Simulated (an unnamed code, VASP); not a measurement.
# PbF2: VASP beside the unnamed code, part 2 of 2

Wanted: the spread between two codes on one cell, functional and k mesh. The cell is taken from a series of runs on this material, whose earlier steps may have relaxed, scaled, displaced or heated it; both programs get it as it stands.

VASP 6.6.1 and the unnamed code.

So far: Set-up; VASP: zone-centre phonons, PBEsol.

## Step 3: unnamed code: zone-centre phonons, PBEsol

Level of this step: the unnamed code beside VASP: Kohn-Sham DFT, plane waves, PBEsol (unnamed code).

The unnamed code runs on its default PAW (the set named soft_2) files.

The same cell, functional and mesh now go to the unnamed code, which takes its cutoff from its data sets.

Input file input.yaml:

```yaml
crystal:
  lattice:
    - [3.9217949026, 0.0, 0.0]
    - [-1.9608974513, 3.3963740141, 0.0]
    - [0.0, 0.0, 27.6]
  atoms:
    - { symbol: Pb, position: [0.0, 0.0, 0.3623188406] }
    - { symbol: F, position: [0.3333333333, 0.6666666667, 0.3980907034] }
    - { symbol: F, position: [0.6666666667, 0.3333333333, 0.3265469778] }
  symmetry: { detect: false }
  periodic: [true, true, false]
kpoints:
  mp_grid: { grid: [9, 9, 1] }
hamiltonian:
  xc: pbesol
scf:
  occupations: { method: fixed }
output:
  eigenvalues: true
phonons:
  method: dfpt
```

Launch:

```
dft run input.yaml --threads 8 --pin off --max-ram 14336MiB --backend cpu --events-out ev --progress --plain --runs-dir out
```

Numbers of over 12 decimals in the logs are rounded to 6 here.

The log of the run:

```text
Engine: dft, x86_64-unknown-linux-gnu
Pseudopotentials: kind: paw
Pseudopotential: Pb, paw, valence charge 14, recommended cutoff 420 eV (normal), Pb.paw
Pseudopotential: F, paw, valence charge 7, recommended cutoff 420 eV (normal), F.paw
Functional definition: PBEsol
  exchange = pbesol_x
  correlation = pbesol_c
Crystal: 3 atoms, lattice volume = 367.629 Å³
Basis set: ecut = 420 eV, 7257 PW (Γ), exchange–correlation on 54×54×384 points (8 copies of the dense FFT grid, shifted against one another)
Bands: 18, of which v1, the nominal top of the filled ones, is band 14 counted from 1 (13 counted from 0)
Symmetry: 1 space group operations
k-points: 41 of 81 (time reversal used)
Non-local potential: Pb, projectors of the file, l = 0: 2, l = 1: 2, l = 2: 2, l = 3: 2
Non-local potential: F, projectors of the file, l = 0: 2, l = 1: 2, l = 2: 1
PAW form: soft (Blöchl's): semilocal exchange-correlation on the pseudo side does not see the compensation charge
PAW frozen core: Pb, regenerated for the run's functional, and the local potential with it (the file was generated under x = pbe(κ = 0.804, μ = 0.219515), c = pbe(β = 0.066725))
PAW frozen core: F, regenerated for the run's functional, and the local potential with it (the file was generated under x = pbe(κ = 0.804, μ = 0.219515), c = pbe(β = 0.066725))
PAW one-centre angular grid: Pb, 590 points (default); XC on 64 Gauss nodes
PAW one-centre angular grid: F, 110 points (default); XC on 64 Gauss nodes
Initial density: superposition of atomic densities (neutral atoms: chi_scale 0, normalization atom), corrected by the library's trained network
Initial wavefunctions: pseudopotential atomic-orbital guess
Functional: x = pbesol(κ = 0.804, μ = 0.123457), c = pbesol(β = 0.046)
SCF iter   1: F=—  HF=-13356.755465 eV  |F-HF|=—  |Δ(HF+E_count)|=         —  Δρ=4.14e-3  dr2=3.98e-2  ethr=1.77e-3  ⟨swp⟩=6.1  Hψ=3971  notcnv=0  defer=81
preconditioner: auto → none  [insulator: Δε(μ)=3.243 eV  Ē_g=16.120 eV  n_scr=14 (ndim 8)  ℏωp=10.2 eV  f_vac=0.826  ε∞_Penn≈1.4]
SCF iter   2: F=—  HF=-13356.751957 eV  |F-HF|=—  |Δ(HF+E_count)|=   3.51e-3  Δρ=2.73e-3  dr2=1.92e-2  ethr=1.42e-4  ⟨swp⟩=3.0  Hψ=1904  notcnv=0  defer=81
SCF iter   3: F=—  HF=-13356.746814 eV  |F-HF|=—  |Δ(HF+E_count)|=   5.14e-3  Δρ=3.15e-4  dr2=2.38e-4  ethr=6.85e-5  ⟨swp⟩=2.9  Hψ=1325  notcnv=0  defer=81
SCF iter   4: F=—  HF=-13356.747060 eV  |F-HF|=—  |Δ(HF+E_count)|=   2.46e-4  Δρ=5.37e-5  dr2=1.19e-5  ethr=8.50e-7  ⟨swp⟩=3.3  Hψ=1753  notcnv=0  defer=81
SCF iter   5: F=—  HF=-13356.747066 eV  |F-HF|=—  |Δ(HF+E_count)|=   6.39e-6  Δρ=4.44e-5  dr2=8.58e-6  ethr=4.24e-8  ⟨swp⟩=3.0  Hψ=1630  notcnv=0  defer=81
SCF iter   6: F=—  HF=-13356.747066 eV  |F-HF|=—  |Δ(HF+E_count)|=   4.07e-7  Δρ=4.11e-5  dr2=9.03e-6  ethr=3.07e-8  ⟨swp⟩=2.4  Hψ=1335  notcnv=0  defer=81
SCF iter   7: F=—  HF=-13356.747065 eV  |F-HF|=—  |Δ(HF+E_count)|=   1.13e-6  Δρ=1.24e-5  dr2=8.50e-7  ethr=3.07e-8  ⟨swp⟩=2.2  Hψ=1109  notcnv=0  defer=80
SCF iter   8: F=—  HF=-13356.747139 eV  |F-HF|=—  |Δ(HF+E_count)|=   7.37e-5  Δρ=4.00e-6  dr2=4.54e-8  ethr=3.04e-9  ⟨swp⟩=2.8  Hψ=1405  notcnv=0  defer=80
SCF iter   9: F=—  HF=-13356.747139 eV  |F-HF|=—  |Δ(HF+E_count)|=   8.11e-9  Δρ=1.04e-6  dr2=2.91e-9  ethr=1.62e-10  ⟨swp⟩=2.4  Hψ=1394  notcnv=0  defer=80
SCF iter  10: F=-13356.747139 eV  HF=-13356.747139 eV  |F-HF|=2.36e-11  |Δ(HF+E_count)|=  4.15e-10  Δρ=1.37e-7  dr2=3.85e-11  ethr=1.00e-12  ⟨swp⟩=19.3  Hψ=8126  notcnv=0
SCF 1 converged in 10 iterations: F = -13356.747139 eV  dr2 = 3.85e-11
  greatest PAW one-centre occupation: 0.984 electrons in one spin orbital (limit 2), on the Pb atom at site 0 (counted from 0), in its partial waves of l = 2
DFPT response loops at Γ: preconditioner auto → none (the input reference at scf.mixing.eps_inf says where Resta's filter doesn't serve); β = 0.50; Broyden in place of MSR1
SCF converged after 10 iterations
Free energy (F): -13356.747139 eV
Harris-Foulkes:  -13356.747139 eV  (|F-HF|=2.36e-11)
Internal energy: -13356.747139 eV  (E = F + TS)
E sigma→0 (E₀):  -13356.747139 eV
Fermi energy:    -6.861668 eV
--- Per-component energies (eV) ---
  E_band       = -463.299533
  E_kinetic    = 697.056973
  E_local      = -33885.540280  (includes V_loc(G=0)·N_el)
  E_nonlocal   = 499.944387
  E_hartree    = 16510.040461
  E_xc         = -376.673824
  E_vxc        = -335.594920  (∫ρ·V_xc dr)
  E_paw        = -10638.397687  (= ΣΔE_a)
  E_vpaw       = -459.250465  (= ΣTr[D̂ρ^β])
  E_aug_tail   = 0.004039  (compensation charges beyond the density's cutoff)
  E_ewald      = 13836.671791
  E_core_change = 0.147002  (= ΣΔE_core)
  E_smearing   = -0.000000  (= −TS)
  E_closure    = -0.000000  (closes the sum)
  Σ components = -13356.747139   (vs F -13356.747139, Δ=0.00e0)
--- Band table (eV; the first three rows and the last of 41) ---
  k-point 0: bands = [... 10 lower, -9.2756, -9.2756, -8.9511, -8.3962, -3.5046, -0.3196 (-0.3235°), 0.0192, 0.5165]
  k-point 1: bands = [... 10 lower, -9.2536, -9.1781, -8.8960, -8.2245, -3.3196, -0.3657 (-0.3665°), 0.1781, 0.2952]
  k-point 2: bands = [... 10 lower, -9.2063, -9.0725, -8.8455, -7.8056, -2.8636, -0.9443 (-0.9443°), 0.4917, 0.6493]
  k-point 40: bands = [... 10 lower, -9.2801, -8.9329, -8.8207, -7.1383, -2.2173, -1.3291, 0.8361, 1.7262]
  ° read free of the cell's end (the report's vacuum.weakly_bound_levels)
--- Phonons (Γ-DFPT): 9 representative perturbations + reference, on 41 of 81 k-points (Σ response iterations 44) ---
  k mesh reduced under 1 symmetry operation, with k and −k counted as one. Each operation leaves every solved perturbation unchanged. A smaller set is not used because the run's symmetry group and k mesh have no further operation
  ASR residual: 1.569e-4 → 0.000e0 eV/Å²; symmetrization residual: 2.979e-5 eV/Å²
  ASR residual per site (eV/Å²): 1.57e-4 1.15e-4 3.73e-5
  Γ frequencies (cm⁻¹): 0.00 0.00 0.00 98.78 98.78 231.53 231.76 244.77 244.77
  non-analytic LO–TO correction: not included (Born effective charges unavailable; polar crystals: no LO–TO splitting at Γ)
```

It took 31 s on 8 threads of Intel Xeon Platinum 8488C (Sapphire Rapids), shared host; peak memory 1.5 GiB.

## Step 4: Side by side

Known differences besides the potentials themselves: fixed occupations in the unnamed code, narrow Gaussian smearing in VASP; the unnamed code cuts the interaction across the vacuum, VASP repeats the sheet without a dipole correction; the cutoff is 420 eV in the unnamed code and 600 eV in VASP; the unnamed code makes its cores anew for this functional, VASP keeps those of its PBE data sets. Total energies have different zeros and are not compared.

The two programs side by side:

| quantity | unnamed code | VASP | difference |
| --- | --- | --- | --- |
| optical mode 1 to 2 (cm⁻¹) | 98.8 | 103.5 | -4.60 % |
| optical mode 3 (cm⁻¹) | 231.5 | 227.9 | +1.57 % |
| optical mode 4 (cm⁻¹) | 231.8 | 232.3 | -0.25 % |
| optical mode 5 to 6 (cm⁻¹) | 244.8 | 246.2 | -0.58 % |

Modes are paired by rising frequency, not by their patterns, so a pair may set unlike modes beside each other; they are those without the splitting of longitudinal modes. Where the cell holds vacuum, a pressure given here is an average over it and none of the material.

## Step 5: What came out

- r.m.s. difference of the optical zone-centre modes, each program's sorted by frequency (zone-centre phonons, PBEsol): 3.2 cm⁻¹
- difference in optical mode 1 to 2 (zone-centre phonons, PBEsol): -4.6 %

**Reading.** The r.m.s. difference of the optical zone-centre modes, each program's sorted by frequency is 3.2 cm⁻¹ (zone-centre phonons, PBEsol). Among the rows given in per cent, the largest difference of the zone-centre phonons, PBEsol pair is in optical mode 1 to 2, -4.6 %. Such differences can come from data sets, numerical settings and the points named under the comparisons, not from the functional's error against experiment.

[Lines on the potential files, build, host, timing and source positions are cut from VASP's logs without a mark.]

[Logs are printed without paths, hosts, clocks, repeated set-up lines and the standing remarks that a program may print on its own settings, such as how far it seeks lower states.]

[Hosts, paths, dates, database ids (printed as entryN), source tags and the programs' standing remarks are cut or masked in the printed files.]

[VASP runs that did not converge can be left out without a line of their own.]
